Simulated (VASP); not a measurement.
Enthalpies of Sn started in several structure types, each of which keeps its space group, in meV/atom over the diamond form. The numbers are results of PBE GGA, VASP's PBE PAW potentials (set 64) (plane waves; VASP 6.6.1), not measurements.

| P (GPa) | beta | diamond |
|---|---|---|
| 0 | 38 | 0 |
| 5 | -200 | 0 |
| 10 | -405 | 0 |
| 20 | -763 | 0 |
| 30 | -1081 | 0 |
| 45 | -1505 | 0 |

Q: Which of these forms is stable at each pressure?

A: The diamond form is lowest at zero pressure; beta takes over from diamond near 1 GPa (by linear interpolation, static lattice, among these forms alone).

Structures that changed their space group on the way, and pressures that one of them lacks, are left out.
